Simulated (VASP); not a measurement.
Method: LDA (Ceperley-Alder, Perdew-Zunger), VASP's LDA PAW potentials (set 64) (plane waves; VASP).

A VASP calculation is set up with these files.

### INCAR
```
! general
SYSTEM              = Ge
PREC                = Accurate
ENCUT               = 500
LREAL               = F
LASPH               = T

! electronic loop
EDIFF               = 1E-6
NELM                = 100
ALGO                = Normal
LMAXMIX             = 4

! smearing
ISMEAR              = 1
SIGMA               = 0.1

! ions
IBRION              = 2
NSW                 = 30
ISIF                = 3
EDIFFG              = -0.01

! output
LWAVE               = F
LCHARG              = F

! other
LATTICE_CONSTRAINTS = .FALSE. .FALSE. .TRUE.
```

File KPOINTS:
```
kpoints
0
gamma
  6 8 8
0 0 0
```

POSCAR:
```
Ge
1
    5.5001056243     0.0000000000     0.0000000000
    0.0000000000     3.9767877979     0.0000000000
    0.0000000000     0.0000000000     4.0086021003
Ge
4
Direct
  0.0000000000   0.0000000000   0.0000000000
  0.2500000000   0.0000000000   0.5000000000
  0.5000000000   0.5000000000   0.5000000000
  0.7500000000   0.5000000000   0.0000000000
```

POTCAR, in this order: Ge_d (LDA.64 set). Program: vasp_std.

The resulting files:

### OSZICAR
```
       N       E                     dE             d eps       ncg     rms          rms(c)
DAV:   1     0.481811388918E+03    0.48181E+03   -0.28550E+04  7393   0.457E+03
DAV:   2     0.597567413392E+02   -0.42205E+03   -0.41573E+03  6608   0.823E+02
DAV:   3    -0.172164186642E+02   -0.76973E+02   -0.76341E+02  7405   0.212E+02
DAV:   4    -0.210596058115E+02   -0.38432E+01   -0.38355E+01  7573   0.569E+01
DAV:   5    -0.211375577807E+02   -0.77952E-01   -0.77931E-01  7636   0.889E+00    0.488E+00
DAV:   6    -0.208872600030E+02    0.25030E+00   -0.12086E-01  7657   0.236E+00    0.280E+00
DAV:   7    -0.207597916231E+02    0.12747E+00   -0.20815E-01  6928   0.255E+00    0.192E-01
DAV:   8    -0.207615004627E+02   -0.17088E-02   -0.14498E-02  7946   0.109E+00    0.861E-02
DAV:   9    -0.207616208490E+02   -0.12039E-03   -0.25179E-04  7961   0.105E-01    0.242E-02
DAV:  10    -0.207616131984E+02    0.76506E-05   -0.18841E-05  8170   0.586E-02    0.133E-02
DAV:  11    -0.207616129086E+02    0.28981E-06   -0.30229E-06  5598   0.197E-02
   1 F= -.20761613E+02 E0= -.20761589E+02  d E =-.207616E+02
       N       E                     dE             d eps       ncg     rms          rms(c)
DAV:   1    -0.207621594772E+02   -0.54628E-03   -0.26301E-01  7721   0.376E+00    0.157E-01
DAV:   2    -0.207622775004E+02   -0.11802E-03   -0.64981E-03  7784   0.881E-01    0.924E-02
DAV:   3    -0.207620422832E+02    0.23522E-03   -0.60185E-04  9104   0.347E-01    0.155E-02
DAV:   4    -0.207620507938E+02   -0.85106E-05   -0.18324E-04  7042   0.171E-01    0.936E-03
DAV:   5    -0.207620495610E+02    0.12328E-05   -0.58643E-06  7521   0.318E-02    0.405E-03
DAV:   6    -0.207620495547E+02    0.63301E-08   -0.88806E-07  3899   0.109E-02
   2 F= -.20762050E+02 E0= -.20762033E+02  d E =-.436646E-03
       N       E                     dE             d eps       ncg     rms          rms(c)
DAV:   1    -0.207620973662E+02   -0.47805E-04   -0.12736E-02  7714   0.836E-01    0.348E-02
DAV:   2    -0.207621030369E+02   -0.56707E-05   -0.31970E-04  7557   0.197E-01    0.203E-02
DAV:   3    -0.207620917373E+02    0.11300E-04   -0.28844E-05  9139   0.739E-02    0.338E-03
DAV:   4    -0.207620921483E+02   -0.41106E-06   -0.87512E-06  6766   0.367E-02
   3 F= -.20762092E+02 E0= -.20762074E+02  d E =-.479240E-03
```

**OUTCAR**
```
------------------------ aborting loop because EDIFF is reached ----------------------------------------
  FORCE on cell =-STRESS in cart. coord.  units (eV):
  Direction    XX          YY          ZZ          XY          YZ          ZX
  --------------------------------------------------------------------------------------
  Total        1.1581759      0.4585564     -0.0118644      0.0000000      0.0000000      0.0000000
  in kB       21.1778734      8.3849513     -0.2169463      0.0000000      0.0000000      0.0000000
  external PRESSURE =       9.7819595 kB  Pullay stress =       0.0000000 kB
  volume of cell :       87.62
      direct lattice vectors                 reciprocal lattice vectors
     5.500105624  0.000000000  0.000000000     0.181814690  0.000000000  0.000000000
     0.000000000  3.976787798  0.000000000     0.000000000  0.251459231  0.000000000
     0.000000000  0.000000000  4.005892778     0.000000000  0.000000000  0.249632243
 POSITION                                       TOTAL-FORCE (eV/Angst)
 -----------------------------------------------------------------------------------
      0.00289      0.00000      0.00000         0.002575     -0.000000      0.000000
      1.37214      0.00000      2.00295        -0.002575     -0.000000     -0.000000
      2.75294      1.98839      2.00295         0.002575      0.000000      0.000000
      4.12219      1.98839      0.00000        -0.002575      0.000000     -0.000000
 -----------------------------------------------------------------------------------
    total drift:                               -0.000000     -0.000000      0.000000
  FREE ENERGIE OF THE ION-ELECTRON SYSTEM (eV)
  ---------------------------------------------------
  free  energy   TOTEN  =       -20.7620921483 eV

  energy  without entropy=      -20.7620375546  energy(sigma->0) =      -20.76207395

 reached required accuracy - stopping structural energy minimisation
```
(Selected blocks of OUTCAR.)

CONTCAR:
```
Ge
   1.00000000000000
     5.5001056242999997    0.0000000000000000    0.0000000000000000
     0.0000000000000000    3.9767877979000001    0.0000000000000000
     0.0000000000000000    0.0000000000000000    4.0058927780028988
  Ge
     4
Direct
     0.0005256963436291    0.0000000000000000    0.0000000000000000
     0.2494743036563709    0.0000000000000000    0.5000000000000000
     0.5005256963436291    0.5000000000000000    0.5000000000000000
     0.7494743036563709    0.5000000000000000    0.0000000000000000
```

The compound is Ge in the diamond structure. This cell is a film held at an in-plane strain of -2 % and +0 %. Symmetry was kept, so distortions that lower it aren't found.
